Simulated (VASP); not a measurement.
Calculation: PBEsol GGA, VASP's PBE PAW potentials (set 64) (plane waves; VASP).

Gaps are without spin-orbit coupling.

```
Property                                              Result
---------------------------------------------  -------------
volume per atom                                27.66 Å³/atom
band gap (over mesh and band path)                   0.70 eV
smallest direct gap (over mesh and band path)        0.70 eV
```

Which relaxed crystal gives these values?
(A) Cr2O3, R-3c (167)
(B) PbO, P4/nmm (129)
(C) Se, P3_121 (152)
(D) PbSe, Cmcm (63)

D, PbSe, Cmcm (63)
